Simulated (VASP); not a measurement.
Calculation: PBEsol GGA, VASP's PBE PAW potentials (set 64) (plane waves; VASP).

VASP input:

**INCAR**
```
ALGO  =  Normal
EDIFF  =  1E-7
ENCUT  =  650
GGA  =  PS
IBRION  =  6
ISIF  =  3
ISMEAR  =  0
LASPH  =  .True.
LCHARG  =  .False.
LREAL  =  .False.
LWAVE  =  .False.
NELM  =  100
NFREE  =  2
NSW  =  1
POTIM  =  0.015
PREC  =  Accurate
SIGMA  =  0.05
SYSTEM  =  K2O
```

### POSCAR
```
K2O
1
    0.0000000000     3.1749633857     3.1749633857
    3.1749633857     0.0000000000     3.1749633857
    3.1749633857     3.1749633857     0.0000000000
K O
2 1
Direct
  0.2500000000   0.2500000000   0.2500000000
  0.7500000000   0.7500000000   0.7500000000
  0.0000000000   0.0000000000   0.0000000000
```

**KPOINTS**
```
Automatic mesh
0
Gamma
7 7 7
0 0 0
```

POTCAR, in this order: K_sv O (PBE.64 set). Program: vasp_std.

Output of the run:

### OSZICAR
```
...
DAV:   7    -0.106626611492E+02   -0.25107E-06   -0.19694E-06  4528   0.139E-02    0.172E-03
DAV:   8    -0.106626613115E+02   -0.16227E-06   -0.19983E-07  3632   0.412E-03    0.775E-04
DAV:   9    -0.106626613252E+02   -0.13756E-07   -0.21394E-08  2176   0.148E-03
   9 F= -.10662661E+02 E0= -.10662661E+02  d E =-.304355E-17
       N       E                     dE             d eps       ncg     rms          rms(c)
DAV:   1    -0.106793276045E+02   -0.16666E-01   -0.17598E+00  3440   0.108E+01    0.844E-01
DAV:   2    -0.106678031407E+02    0.11524E-01   -0.15593E-02  4680   0.116E+00    0.501E-01
DAV:   3    -0.106624094092E+02    0.53937E-02   -0.13237E-02  4632   0.112E+00    0.622E-02
DAV:   4    -0.106625160755E+02   -0.10667E-03   -0.64834E-04  4408   0.279E-01    0.388E-02
DAV:   5    -0.106626370311E+02   -0.12096E-03   -0.62316E-05  4608   0.734E-02    0.883E-03
DAV:   6    -0.106626637985E+02   -0.26767E-04   -0.10912E-05  4656   0.271E-02    0.338E-03
DAV:   7    -0.106626608752E+02    0.29232E-05   -0.12976E-06  4344   0.101E-02    0.118E-03
DAV:   8    -0.106626621632E+02   -0.12879E-05   -0.18519E-07  3336   0.389E-03    0.553E-04
DAV:   9    -0.106626611107E+02    0.10524E-05   -0.81303E-08  2696   0.254E-03    0.122E-04
DAV:  10    -0.106626611044E+02    0.63344E-08   -0.14719E-08  2168   0.106E-03
  10 F= -.10662661E+02 E0= -.10662661E+02  d E =-.267272E-17
       N       E                     dE             d eps       ncg     rms          rms(c)
DAV:   1    -0.107076298350E+02   -0.44969E-01   -0.19910E+00  3408   0.116E+01    0.128E+00
DAV:   2    -0.106776670856E+02    0.29963E-01   -0.22286E-02  4648   0.146E+00    0.733E-01
DAV:   3    -0.106625342838E+02    0.15133E-01   -0.26646E-02  4520   0.156E+00    0.853E-02
DAV:   4    -0.106626360458E+02   -0.10176E-03   -0.12698E-03  4328   0.370E-01    0.567E-02
DAV:   5    -0.106626493713E+02   -0.13325E-04   -0.61516E-05  5200   0.576E-02    0.336E-02
DAV:   6    -0.106626608626E+02   -0.11491E-04   -0.16822E-05  4104   0.397E-02    0.661E-03
DAV:   7    -0.106626612320E+02   -0.36942E-06   -0.34841E-06  4968   0.158E-02    0.207E-03
DAV:   8    -0.106626613314E+02   -0.99373E-07   -0.48382E-07  4120   0.592E-03
  11 F= -.10662661E+02 E0= -.10662661E+02  d E =-.264999E-17
       N       E                     dE             d eps       ncg     rms          rms(c)
DAV:   1    -0.106854688428E+02   -0.22808E-01   -0.16515E+00  3472   0.104E+01    0.842E-01
DAV:   2    -0.106715879702E+02    0.13881E-01   -0.13941E-02  4672   0.115E+00    0.502E-01
DAV:   3    -0.106626985092E+02    0.88895E-02   -0.13451E-02  4544   0.114E+00    0.659E-02
DAV:   4    -0.106627113999E+02   -0.12891E-04   -0.73875E-04  4472   0.288E-01    0.406E-02
DAV:   5    -0.106626799806E+02    0.31419E-04   -0.57566E-05  4720   0.606E-02    0.188E-02
DAV:   6    -0.106626613893E+02    0.18591E-04   -0.19523E-05  4440   0.395E-02    0.334E-03
DAV:   7    -0.106626615409E+02   -0.15157E-06   -0.20546E-06  4304   0.137E-02    0.123E-03
DAV:   8    -0.106626613172E+02    0.22371E-06   -0.21150E-07  3544   0.405E-03    0.576E-04
DAV:   9    -0.106626613508E+02   -0.33619E-07   -0.75559E-08  2280   0.247E-03
  12 F= -.10662661E+02 E0= -.10662661E+02  d E =-.264060E-17
       N       E                     dE             d eps       ncg     rms          rms(c)
DAV:   1    -0.107076074893E+02   -0.44946E-01   -0.20331E+00  3384   0.118E+01    0.129E+00
DAV:   2    -0.106776665159E+02    0.29941E-01   -0.22594E-02  4696   0.147E+00    0.733E-01
DAV:   3    -0.106625265488E+02    0.15140E-01   -0.26449E-02  4592   0.156E+00    0.841E-02
DAV:   4    -0.106626358931E+02   -0.10934E-03   -0.11442E-03  4328   0.363E-01    0.525E-02
DAV:   5    -0.106626584731E+02   -0.22580E-04   -0.56042E-05  5128   0.666E-02    0.178E-02
DAV:   6    -0.106626610783E+02   -0.26052E-05   -0.14511E-05  4264   0.273E-02    0.597E-03
DAV:   7    -0.106626611268E+02   -0.48484E-07   -0.20673E-06  4448   0.138E-02    0.194E-03
DAV:   8    -0.106626613114E+02   -0.18458E-06   -0.24173E-07  3888   0.447E-03    0.780E-04
DAV:   9    -0.106626613335E+02   -0.22075E-07   -0.22189E-08  2456   0.128E-03
  13 F= -.10662661E+02 E0= -.10662661E+02  d E =-.272132E-17
       N       E                     dE             d eps       ncg     rms          rms(c)
DAV:   1    -0.106703274727E+02   -0.76662E-02   -0.12983E+00  2048   0.948E+00    0.562E-01
DAV:   2    -0.106663889463E+02    0.39385E-02   -0.26804E-02  3056   0.155E+00    0.349E-01
DAV:   3    -0.106628523242E+02    0.35366E-02   -0.48002E-03  2968   0.671E-01    0.837E-02
DAV:   4    -0.106628431837E+02    0.91405E-05   -0.76680E-04  2992   0.265E-01    0.183E-02
DAV:   5    -0.106628354004E+02    0.77833E-05   -0.45923E-05  2816   0.675E-02    0.785E-03
DAV:   6    -0.106628315968E+02    0.38036E-05   -0.93548E-06  2976   0.249E-02    0.382E-03
DAV:   7    -0.106628279436E+02    0.36532E-05   -0.24173E-06  2728   0.131E-02    0.133E-03
DAV:   8    -0.106628280664E+02   -0.12280E-06   -0.36053E-07  2680   0.533E-03    0.491E-04
DAV:   9    -0.106628284304E+02   -0.36405E-06   -0.30643E-08  1488   0.169E-03    0.113E-04
DAV:  10    -0.106628285276E+02   -0.97129E-07   -0.83600E-09  1384   0.740E-04
  14 F= -.10662829E+02 E0= -.10662829E+02  d E =-.497830E-17
       N       E                     dE             d eps       ncg     rms          rms(c)
DAV:   1    -0.106607497542E+02    0.20787E-02   -0.13554E+00  2072   0.807E+00    0.145E-01
DAV:   2    -0.106627851395E+02   -0.20354E-02   -0.22136E-02  2856   0.122E+00    0.938E-02
DAV:   3    -0.106628300769E+02   -0.44937E-04   -0.64367E-04  3200   0.142E-01    0.609E-02
DAV:   4    -0.106628281522E+02    0.19247E-05   -0.22952E-05  2968   0.485E-02    0.178E-02
DAV:   5    -0.106628288556E+02   -0.70339E-06   -0.31854E-06  2784   0.164E-02    0.345E-03
DAV:   6    -0.106628286067E+02    0.24895E-06   -0.72453E-07  2936   0.841E-03    0.119E-03
DAV:   7    -0.106628285774E+02    0.29298E-07   -0.11803E-07  1928   0.322E-03
  15 F= -.10662829E+02 E0= -.10662829E+02  d E =-.438728E-17
       N       E                     dE             d eps       ncg     rms          rms(c)
DAV:   1    -0.106598404379E+02    0.29882E-02   -0.17661E+00  1280   0.102E+01    0.161E-01
DAV:   2    -0.106630312848E+02   -0.31908E-02   -0.35040E-02  1552   0.161E+00    0.752E-02
DAV:   3    -0.106629344070E+02    0.96878E-04   -0.61614E-04  2216   0.176E-01    0.463E-02
DAV:   4    -0.106628611919E+02    0.73215E-04   -0.20274E-04  1920   0.102E-01    0.211E-02
DAV:   5    -0.106628537107E+02    0.74812E-05   -0.58955E-05  1840   0.497E-02    0.828E-03
DAV:   6    -0.106628515148E+02    0.21959E-05   -0.44501E-06  1688   0.175E-02    0.269E-03
DAV:   7    -0.106628510377E+02    0.47704E-06   -0.91759E-07  1808   0.596E-03    0.711E-04
DAV:   8    -0.106628511655E+02   -0.12781E-06   -0.30274E-08  1120   0.140E-03    0.253E-04
DAV:   9    -0.106628511310E+02    0.34547E-07   -0.92271E-09   960   0.763E-04
  16 F= -.10662851E+02 E0= -.10662851E+02  d E =-.222358E-17
       N       E                     dE             d eps       ncg     rms          rms(c)
DAV:   1    -0.106611363441E+02    0.17148E-02   -0.40240E+00  1456   0.114E+01    0.216E-01
DAV:   2    -0.106633911873E+02   -0.22548E-02   -0.32455E-02  1448   0.113E+00    0.149E-01
DAV:   3    -0.106629861624E+02    0.40502E-03   -0.20583E-03  2040   0.252E-01    0.849E-02
DAV:   4    -0.106628484142E+02    0.13775E-03   -0.68917E-04  1824   0.180E-01    0.221E-02
DAV:   5    -0.106628515649E+02   -0.31507E-05   -0.70595E-05  1648   0.546E-02    0.148E-02
DAV:   6    -0.106628519446E+02   -0.37966E-06   -0.14165E-05  1688   0.288E-02    0.911E-03
DAV:   7    -0.106628510562E+02    0.88840E-06   -0.63394E-06  1560   0.142E-02    0.201E-03
DAV:   8    -0.106628511374E+02   -0.81210E-07   -0.43087E-07  1656   0.470E-03
  17 F= -.10662851E+02 E0= -.10662851E+02  d E =-.219424E-17
```

### OUTCAR
```
------------------------ aborting loop because EDIFF is reached ----------------------------------------
  FORCE on cell =-STRESS in cart. coord.  units (eV):
  Direction    XX          YY          ZZ          XY          YZ          ZX
  --------------------------------------------------------------------------------------
  Total       -0.0280133     -0.0274149     -0.0274149     -0.0000000     -0.0000000      0.0000000
  in kB       -0.7011793     -0.6861999     -0.6861999     -0.0000000     -0.0000000      0.0000000
  external PRESSURE =      -0.6911931 kB  Pullay stress =       0.0000000 kB
  volume of cell :       64.01
      direct lattice vectors                 reciprocal lattice vectors
     0.000000000  3.174963386  3.174963386    -0.157482131  0.157482131  0.157482131
     3.174963386  0.000000000  3.174963386     0.157482131 -0.157482131  0.157482131
     3.174963386  3.174963386  0.000000000     0.157482131  0.157482131 -0.157482131
 POSITION                                       TOTAL-FORCE (eV/Angst)
 -----------------------------------------------------------------------------------
      1.58748      1.58748      1.58748        -0.015591     -0.000000     -0.000000
      4.76245      4.76245      4.76245        -0.015591      0.000000      0.000000
     -0.01500      0.00000      0.00000         0.031183      0.000000      0.000000
 -----------------------------------------------------------------------------------
    total drift:                                0.000092      0.000000      0.000000
  FREE ENERGIE OF THE ION-ELECTRON SYSTEM (eV)
  ---------------------------------------------------
  free  energy   TOTEN  =       -10.6628511374 eV

  energy  without entropy=      -10.6628511374  energy(sigma->0) =      -10.66285114

   1 f  =    6.177428 THz    38.813922 2PiTHz  206.056804 cm-1    25.547776 meV
             X         Y         Z           dx          dy          dz
      1.587482  1.587482  1.587482    -0.291326   -0.000000    0.000000
      4.762445  4.762445  4.762445    -0.291326    0.000000   -0.000000
      0.000000  0.000000  0.000000     0.911185   -0.000000   -0.000000

   2 f  =    6.177428 THz    38.813922 2PiTHz  206.056804 cm-1    25.547776 meV
             X         Y         Z           dx          dy          dz
      1.587482  1.587482  1.587482     0.000000   -0.000000   -0.291326
      4.762445  4.762445  4.762445     0.000000   -0.000000   -0.291326
      0.000000  0.000000  0.000000     0.000000    0.000000    0.911185

   3 f  =    6.177428 THz    38.813922 2PiTHz  206.056804 cm-1    25.547776 meV
             X         Y         Z           dx          dy          dz
      1.587482  1.587482  1.587482     0.000000    0.291326    0.000000
      4.762445  4.762445  4.762445     0.000000    0.291326    0.000000
      0.000000  0.000000  0.000000    -0.000000   -0.911185    0.000000

   4 f  =    4.672211 THz    29.356369 2PiTHz  155.848192 cm-1    19.322704 meV
             X         Y         Z           dx          dy          dz
      1.587482  1.587482  1.587482     0.041766    0.701829   -0.075443
      4.762445  4.762445  4.762445    -0.041766   -0.701829    0.075443
      0.000000  0.000000  0.000000     0.000000    0.000000   -0.000000

   5 f  =    4.672211 THz    29.356369 2PiTHz  155.848192 cm-1    19.322704 meV
             X         Y         Z           dx          dy          dz
      1.587482  1.587482  1.587482     0.705661   -0.043363   -0.012735
      4.762445  4.762445  4.762445    -0.705661    0.043363    0.012735
      0.000000  0.000000  0.000000     0.000000    0.000000    0.000000

   6 f  =    4.672211 THz    29.356369 2PiTHz  155.848192 cm-1    19.322704 meV
             X         Y         Z           dx          dy          dz
      1.587482  1.587482  1.587482     0.017267    0.074537    0.702955
      4.762445  4.762445  4.762445    -0.017267   -0.074537   -0.702955
      0.000000  0.000000  0.000000    -0.000000   -0.000000    0.000000

   7 f/i=    0.000965 THz     0.006061 2PiTHz    0.032177 cm-1     0.003989 meV
             X         Y         Z           dx          dy          dz
      1.587482  1.587482  1.587482    -0.204240    0.600336   -0.114068
      4.762445  4.762445  4.762445    -0.204240    0.600336   -0.114068
      0.000000  0.000000  0.000000    -0.130600    0.383881   -0.072940

   8 f/i=    0.000965 THz     0.006061 2PiTHz    0.032177 cm-1     0.003989 meV
             X         Y         Z           dx          dy          dz
      1.587482  1.587482  1.587482     0.610905    0.197738   -0.053144
      4.762445  4.762445  4.762445     0.610905    0.197738   -0.053144
      0.000000  0.000000  0.000000     0.390639    0.126442   -0.033983

   9 f/i=    0.000965 THz     0.006061 2PiTHz    0.032177 cm-1     0.003989 meV
             X         Y         Z           dx          dy          dz
      1.587482  1.587482  1.587482     0.014510    0.125001    0.631897
      4.762445  4.762445  4.762445     0.014510    0.125001    0.631897
      0.000000  0.000000  0.000000     0.009278    0.079931    0.404062

 ELASTIC MODULI CONTR FROM IONIC RELAXATION (kBar)
 Direction    XX          YY          ZZ          XY          YZ          ZX
 --------------------------------------------------------------------------------
 XX           0.0000      0.0000      0.0000      0.0000      0.0000      0.0000
 YY           0.0000      0.0000      0.0000      0.0000      0.0000      0.0000
 ZZ           0.0000      0.0000      0.0000      0.0000      0.0000      0.0000
 XY           0.0000      0.0000      0.0000     -5.6611     -0.0000     -0.0000
 YZ           0.0000      0.0000      0.0000     -0.0000     -5.6611     -0.0000
 ZX           0.0000      0.0000      0.0000     -0.0000     -0.0000     -5.6611
 --------------------------------------------------------------------------------

 TOTAL ELASTIC MODULI (kBar)
 Direction    XX          YY          ZZ          XY          YZ          ZX
 --------------------------------------------------------------------------------
 XX         673.2892    127.5299    127.5299      0.0000     -0.0000      0.0000
 YY         127.5299    673.2892    127.5299     -0.0000     -0.0000     -0.0000
 ZZ         127.5299    127.5299    673.2892     -0.0000     -0.0000      0.0000
 XY           0.0000     -0.0000     -0.0000     89.2604     -0.0000     -0.0000
 YZ          -0.0000     -0.0000     -0.0000     -0.0000     89.2604     -0.0000
 ZX           0.0000     -0.0000      0.0000     -0.0000     -0.0000     89.2604
 --------------------------------------------------------------------------------
```
(Selected blocks of OUTCAR.)

The compound is K2O in the antifluorite structure. It was relaxed first.
